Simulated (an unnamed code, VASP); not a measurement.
# Cross-check of SiC (wurtzite SiC, size series) between VASP and the unnamed code

Wanted: the spread between two codes on one cell, functional and k mesh. The cell is taken from a series of runs on this material, whose earlier steps may have relaxed, scaled, displaced or heated it; both programs get it as it stands.

Calculated with the unnamed code; plane waves, with VASP 6.6.1 beside it; HSE06.

In doubt: a hybrid run on one k-point (unnamed code), which bears on gaps, levels and energies.

### 1. The starting structure

The cell holds 72 atoms: 36 Si and 36 C. Its edges and angles: a = 9.228 Å, b = 9.228 Å, c = 10.096 Å, α = 90.0°, β = 90.0°, γ = 120.0°. It derives from SiC (wurtzite), repeated 3×3×2. As first built, before any earlier steps moved the atoms or strained the cell (in the runner's words): wurtzite SiC (a = 3.076 A, c = 5.048 A), 3 x 3 x 2 conventional cells; every coordinate displaced by a Gaussian of 0.08 A.

### 2. VASP: single point, HSE06

With cell and atoms fixed, the geometry can't cause a difference; cores, projectors, grids and the points listed under the comparison can.

Lines of VASP's logs that name or quote its potential files are left out.

The run reads the wave functions of an earlier VASP run, which isn't shown here.

Input file INCAR:

```
SYSTEM = SiC
PREC = Accurate
ENCUT = 520
EDIFF = 1E-06
NELM = 100
ISMEAR = 0
SIGMA = 0.01
LREAL = Auto
ALGO = Normal
LHFCALC = .TRUE.
AEXX = 0.25
GGA = PE
HFSCREEN = 0.208
LASPH = .TRUE.
NBANDS = 194
PRECFOCK = Fast
LORBIT = 11
LWAVE = .FALSE.
LCHARG = .FALSE.
ISIF = 2
```

Input file POSCAR:

```
SiC
1.0
    9.2280000000      0.0000000000      0.0000000000
   -4.6140000000      7.9916820000      0.0000000000
    0.0000000000      0.0000000000     10.0960000000
Si C
36 36
Direct
    0.9994080000      0.0010310000      0.0028050000
    0.1105060000      0.2232470000      0.2528090000
    0.9993970000      0.0010260000      0.5028040000
    0.1105110000      0.2232540000      0.7528080000
    0.9994070000      0.3343670000      0.0028040000
    0.1105040000      0.5565800000      0.2528110000
    0.9993960000      0.3343610000      0.5028110000
    0.1105100000      0.5565900000      0.7528080000
    0.9993970000      0.6676940000      0.0028070000
    0.1105050000      0.8899060000      0.2528050000
    0.9993880000      0.6676890000      0.5028070000
    0.1105080000      0.8899140000      0.7528060000
    0.3327340000      0.0010250000      0.0028070000
    0.4438320000      0.2232410000      0.2528160000
    0.3327240000      0.0010200000      0.5028090000
    0.4438360000      0.2232490000      0.7528110000
    0.3327340000      0.3343660000      0.0028150000
    0.4438420000      0.5565820000      0.2528110000
    0.3327230000      0.3343600000      0.5028100000
    0.4438410000      0.5565870000      0.7528140000
    0.3327390000      0.6677010000      0.0028150000
    0.4438440000      0.8899140000      0.2528100000
    0.3327280000      0.6676950000      0.5028120000
    0.4438480000      0.8899210000      0.7528060000
    0.6660710000      0.0010340000      0.0028070000
    0.7771730000      0.2232470000      0.2528040000
    0.6660660000      0.0010300000      0.5028060000
    0.7771730000      0.2232520000      0.7528040000
    0.6660630000      0.3343570000      0.0028110000
    0.7771660000      0.5565720000      0.2528080000
    0.6660530000      0.3343510000      0.5028090000
    0.7771670000      0.5565780000      0.7528040000
    0.6660670000      0.6676950000      0.0028100000
    0.7771740000      0.8899120000      0.2528050000
    0.6660580000      0.6676900000      0.5028130000
    0.7771780000      0.8899210000      0.7528050000
    0.1105140000      0.2232540000      0.0639390000
    0.9993960000      0.0010210000      0.3139310000
    0.1105040000      0.2232480000      0.5639380000
    0.9994020000      0.0010320000      0.8139320000
    0.1105140000      0.5565890000      0.0639370000
    0.9993910000      0.3343570000      0.3139390000
    0.1105050000      0.5565850000      0.5639350000
    0.9993980000      0.3343650000      0.8139310000
    0.1105120000      0.8899130000      0.0639360000
    0.9993830000      0.6676810000      0.3139340000
    0.1105010000      0.8899100000      0.5639330000
    0.9993900000      0.6676910000      0.8139310000
    0.4438380000      0.2232460000      0.0639420000
    0.3327270000      0.0010170000      0.3139370000
    0.4438280000      0.2232430000      0.5639390000
    0.3327330000      0.0010260000      0.8139350000
    0.4438470000      0.5565880000      0.0639430000
    0.3327260000      0.3343600000      0.3139400000
    0.4438330000      0.5565800000      0.5639430000
    0.3327280000      0.3343650000      0.8139410000
    0.4438510000      0.8899220000      0.0639400000
    0.3327270000      0.6676910000      0.3139400000
    0.4438450000      0.8899170000      0.5639340000
    0.3327330000      0.6677010000      0.8139400000
    0.7771850000      0.2232550000      0.0639350000
    0.6660690000      0.0010270000      0.3139330000
    0.7771730000      0.2232520000      0.5639360000
    0.6660700000      0.0010340000      0.8139330000
    0.7771750000      0.5565790000      0.0639360000
    0.6660530000      0.3343470000      0.3139360000
    0.7771640000      0.5565730000      0.5639320000
    0.6660560000      0.3343570000      0.8139380000
    0.7771840000      0.8899210000      0.0639320000
    0.6660630000      0.6676900000      0.3139380000
    0.7771750000      0.8899160000      0.5639360000
    0.6660630000      0.6676970000      0.8139370000
```

Input file KPOINTS:

```
Automatic mesh
0
Gamma
1 1 1
0 0 0
```

PAW data sets: Si and C (PBE family, release 64).

Started as:

```bash
$ export OMP_NUM_THREADS=3
$ mpirun -np 1 vasp_gam
```

The program printed:

```text
[banner, memory and clock lines left out]
running    1 mpi-ranks, on    1 nodes
[...]
Offloading initialized ...    1 GPUs detected
[...]
LDA part: xc-table for (Slater+PW92), standard interpolation
 found WAVECAR, reading the header
 POSCAR, INCAR and KPOINTS ok, starting setup
[...]
reading WAVECAR
 the WAVECAR file was read successfully
 initial charge from wavefunction
 entering main loop
       N       E                     dE             d eps       ncg     rms          rms(c)
DAV:   1    -0.619059418964E+03   -0.61906E+03   -0.10977E+01   400   0.741E+00    0.161E+01
DAV:   2    -0.619130730765E+03   -0.71312E-01   -0.27981E-01   448   0.109E+00    0.115E+01
DAV:   3    -0.619113065850E+03    0.17665E-01   -0.10386E-02   422   0.223E-01    0.675E+00
DAV:   4    -0.619106748929E+03    0.63169E-02   -0.30402E-03   430   0.106E-01    0.388E+00
[...]
DAV:   9    -0.619103857944E+03    0.18219E-04   -0.71478E-06   416   0.673E-03    0.232E-01
DAV:  10    -0.619103854052E+03    0.38922E-05   -0.21866E-06   246   0.383E-03    0.134E-01
DAV:  11    -0.619103853960E+03    0.92086E-07   -0.99035E-07   246   0.267E-03
   1 F= -.61910385E+03 E0= -.61910385E+03  d E =-.157801E-65
```

OUTCAR, selected parts (step 2):

```text
 POSITION                                       TOTAL-FORCE (eV/Angst)
 -----------------------------------------------------------------------------------
      9.21778      0.00824      0.02832        -0.001618     -0.000047      0.002427
     -0.01031      1.78412      2.55236         0.000402      0.001094      0.002119
      9.21770      0.00820      5.07631        -0.001191     -0.000088      0.002395
     -0.01030      1.78417      7.60035         0.000444      0.000787      0.002009
      7.67976      2.67215      0.02831        -0.001137      0.000604      0.002214
     -1.54833      4.44801      2.55238        -0.001949     -0.001611      0.001587
      7.67968      2.67211      5.07638        -0.001097      0.000771      0.001522
     -1.54832      4.44809      7.60035        -0.002133     -0.001880      0.001625
      6.14170      5.33600      0.02834         0.000060     -0.002646      0.001643
     -3.08629      7.11185      2.55232         0.001237     -0.000274      0.003056
      6.14164      5.33596      5.07634         0.000039     -0.002627      0.001697
     -3.08630      7.11191      7.60033         0.001236     -0.000268      0.002437
      3.06574      0.00819      0.02834         0.001116      0.001135      0.002842
      3.06565      1.78407      2.55243         0.000765     -0.000526      0.000990
[...]
-----------------------------------------------------------------------------------
    total drift:                                0.001915     -0.010679     -0.101589

  FREE ENERGIE OF THE ION-ELECTRON SYSTEM (eV)
  ---------------------------------------------------
  free  energy   TOTEN  =      -619.1038539597 eV

  energy  without entropy=     -619.1038539597  energy(sigma->0) =     -619.10385396
```

The run ends at a pressure of -1.06 GPa, with forces up to 0.011 eV/Å.

### 3. The unnamed code: single point, HSE06

The unnamed code runs on its default PAW (the set named soft_2) files.

The same cell, functional and mesh now go to the unnamed code, which takes its cutoff from its data sets.

Input file input.yaml:

```yaml
crystal:
  lattice:
    - [9.228, 0.0, 0.0]
    - [-4.614, 7.9916824261228, 0.0]
    - [0.0, 0.0, 10.096]
  atoms:
    - { symbol: Si, position: [-0.0005916621907428442, 0.0010308915230861548, 0.002804589095313439] }
    - { symbol: C, position: [0.11051367039998886, 0.22325357588294595, 0.06393913123907628] }
    - { symbol: Si, position: [0.11050565628439304, 0.2232473845924916, 0.2528088147269979] }
    - { symbol: C, position: [-0.0006042774667592536, 0.0010207612702288686, 0.3139309565825741] }
    - { symbol: Si, position: [-0.0006028856856938465, 0.001026070793500452, 0.5028038961358258] }
    - { symbol: C, position: [0.11050371757530741, 0.2232481596322872, 0.5639382935043132] }
    - { symbol: Si, position: [0.11051094158728265, 0.22325362296257623, 0.7528076686514906] }
    - { symbol: C, position: [-0.0005982764282340754, 0.0010324459164997438, 0.8139317508874131] }
    - { symbol: Si, position: [-0.0005930354961552872, 0.3343671337942869, 0.0028044328402022575] }
    - { symbol: C, position: [0.11051378075645465, 0.5565888004256208, 0.06393739219350364] }
    - { symbol: Si, position: [0.11050413447803353, 0.5565804350297927, 0.2528110008751098] }
    - { symbol: C, position: [-0.0006087818873304135, 0.3343570812581177, 0.31393909861886354] }
    - { symbol: Si, position: [-0.0006041946164882245, 0.33436139408497145, 0.5028111563567826] }
    - { symbol: C, position: [0.11050461707759149, 0.5565854998718252, 0.5639346876055122] }
    - { symbol: Si, position: [0.11051016333904007, 0.556589694512446, 0.7528080610059737] }
    - { symbol: C, position: [-0.0006021232245350068, 0.3343649758839436, 0.8139312182915914] }
    - { symbol: Si, position: [0.9993966331197197, 0.6676943829686435, 0.0028065476183760396] }
    - { symbol: C, position: [0.11051247879159515, 0.8899126970894005, 0.06393567298045168] }
    - { symbol: Si, position: [0.11050519907047038, 0.8899055601720844, 0.2528051095164785] }
    - { symbol: C, position: [0.9993827029312397, 0.6676807428814941, 0.3139342775874769] }
    - { symbol: Si, position: [-0.0006124154330708979, 0.6676889584699046, 0.5028072302648617] }
    - { symbol: C, position: [0.11050135188330824, 0.8899099327711042, 0.563933196200337] }
    - { symbol: Si, position: [0.11050831184613262, 0.889913748207014, 0.7528059126772237] }
    - { symbol: C, position: [0.9993895455439649, 0.6676910099206516, 0.8139309674608622] }
    - { symbol: Si, position: [0.33273427254554655, 0.0010250550427616438, 1.0028067075502873] }
    - { symbol: C, position: [0.44383760401548134, 0.22324634008478306, 0.06394151344049791] }
    - { symbol: Si, position: [0.4438316094248056, 0.22324065405030838, 0.252815720723582] }
    - { symbol: C, position: [0.33272716734017954, 0.0010170568232678397, 0.3139371915758775] }
    - { symbol: Si, position: [0.33272409383129, 1.0010198591264867, 0.5028092220801447] }
    - { symbol: C, position: [0.4438275700512922, 0.2232431847620568, 0.5639390376557935] }
    - { symbol: Si, position: [0.4438355125332177, 0.2232490144946243, 0.7528109298908449] }
    - { symbol: C, position: [0.3327328828553973, 0.0010262506547792166, 0.813935016209565] }
    - { symbol: Si, position: [0.33273369693550076, 0.3343661095018558, 1.0028146320370588] }
    - { symbol: C, position: [0.44384741048814885, 0.5565875049000917, 0.06394314029563172] }
    - { symbol: Si, position: [0.44384159897626124, 0.5565824638969085, 0.2528111280474722] }
    - { symbol: C, position: [0.33272611073325525, 0.3343604049857384, 0.31394013119441] }
    - { symbol: Si, position: [0.33272267644264425, 0.33436019864710503, 0.5028096440950375] }
    - { symbol: C, position: [0.4438331002173982, 0.5565804886438521, 0.5639428771899396] }
    - { symbol: Si, position: [0.4438405750844973, 0.5565868523562362, 0.7528140119621979] }
    - { symbol: C, position: [0.33272832533361457, 0.3343653591236316, 0.8139410971066293] }
    - { symbol: Si, position: [0.33273892702462465, 0.6677011492248703, 1.002815220180869] }
    - { symbol: C, position: [0.4438509343255689, 0.8899223901742628, 0.06393965855486067] }
    - { symbol: Si, position: [0.4438443426442413, 0.8899141005290448, 0.2528095916501322] }
    - { symbol: C, position: [0.33272716166710525, 0.6676906753693616, 0.31394017624455184] }
    - { symbol: Si, position: [0.33272769843058286, 0.6676946429525941, 0.502812438773081] }
    - { symbol: C, position: [0.44384513207151066, 0.88991720855637, 0.5639341359666307] }
    - { symbol: Si, position: [0.44384828712254865, 0.8899211937206657, 0.7528063489123418] }
    - { symbol: C, position: [0.33273285310827, 0.6677014848339943, 0.8139403272627928] }
    - { symbol: Si, position: [0.6660711829028667, 1.0010335966698405, 1.0028074555644761] }
    - { symbol: C, position: [0.7771854207526624, 0.22325532306486537, 0.06393532846555582] }
    - { symbol: Si, position: [0.7771726741928434, 0.22324661037063764, 0.25280382013352565] }
    - { symbol: C, position: [0.6660685929146334, 0.0010273374757762909, 0.31393330046180556] }
    - { symbol: Si, position: [0.6660658030732032, 0.0010299625855661237, 0.5028062977298817] }
    - { symbol: C, position: [0.7771733729523637, 0.2232518923582563, 0.563936392494662] }
    - { symbol: Si, position: [0.7771729287673204, 0.22325203536795776, 0.7528035228771994] }
    - { symbol: C, position: [0.666070498776642, 1.001033790731523, 0.8139326028961172] }
    - { symbol: Si, position: [0.6660629111691733, 0.3343568282709859, 1.0028111505743558] }
    - { symbol: C, position: [0.7771750498805365, 0.556579394701026, 0.06393635203082923] }
    - { symbol: Si, position: [0.7771662401429497, 0.5565718224528284, 0.25280845953893544] }
    - { symbol: C, position: [0.6660532879868841, 0.33434665730605573, 0.3139363125439181] }
    - { symbol: Si, position: [0.6660525976973967, 0.33435138226242034, 0.5028085071741241] }
    - { symbol: C, position: [0.7771638089252354, 0.5565728674226161, 0.5639317672509588] }
    - { symbol: Si, position: [0.7771673118317265, 0.5565775549283957, 0.7528036531630043] }
    - { symbol: C, position: [0.6660561294723589, 0.33435729427074123, 0.8139384415777644] }
    - { symbol: Si, position: [0.6660667451748731, 0.6676947869171701, 0.0028102728079199535] }
    - { symbol: C, position: [0.7771842477205477, 0.8899206713485588, 0.06393204500195336] }
    - { symbol: Si, position: [0.7771739407465431, 0.8899124093887366, 0.2528046651901947] }
    - { symbol: C, position: [0.6660630515057098, 0.6676901103585205, 0.31393841252009064] }
    - { symbol: Si, position: [0.6660581823950398, 0.6676904835588457, 0.5028126291831508] }
    - { symbol: C, position: [0.777175392831436, 0.889915943429942, 0.5639355105737707] }
    - { symbol: Si, position: [0.7771778102169633, 0.8899214574948565, 0.7528046781615284] }
    - { symbol: C, position: [0.6660634500915015, 0.6676965943549211, 0.8139368598204622] }
kpoints:
  mp_grid:
    grid: [1, 1, 1]
hamiltonian:
  xc: hse06
  dispersion: none
scf:
  occupations:
    method: fixed
output:
  forces: true
  stress: true
  eigenvalues: true
```

Started as:

```bash
$ python workflow.py
```

This run, without the script's others, took 77 s on 4 threads of Arm Neoverse V2, shared host.

### 4. Comparison

Known differences besides the potentials themselves: exact exchange at q = 0 is treated differently, which shows on coarse meshes; VASP keeps PBE cores, the unnamed code makes them for the functional; fixed occupations in the unnamed code, narrow Gaussian smearing in VASP; VASP takes a coarser grid for exact exchange (PRECFOCK = Fast); the unnamed code takes its cutoff from its data sets, VASP runs at 520 eV. Total energies have different zeros and are not compared.

The two programs side by side:

```tsv
quantity	unnamed code	VASP	difference
pressure (GPa)	-0.47	-1.06	+0.59
gap on the k mesh (eV)	3.185	3.208	-0.023
```

The largest component of a force difference here is 10 meV/Å. A gap on the mesh is an upper bound, since the band edges may lie between its points.

### 5. What came out

```
difference in gap on the k mesh (single point, HSE06) : -0.023 eV
difference in pressure (single point, HSE06)          : 0.59 GPa
```

**Reading.** The difference in pressure is 0.59 GPa (single point, HSE06), within the 1 GPa picked in this series as the mark of a large difference. How closely two codes agree says nothing of how well the functional describes the real material.

[Lines on the potential files, build, host, timing and source positions are cut from VASP's logs without a mark.]

[Logs are printed without paths, hosts, clocks, repeated set-up lines and the standing remarks that a program may print on its own settings, such as how far it seeks lower states.]

[Hosts, paths, dates, database ids (printed as entryN), source tags and the programs' standing remarks are cut or masked in the printed files.]

[VASP runs that did not converge can be left out without a line of their own.]
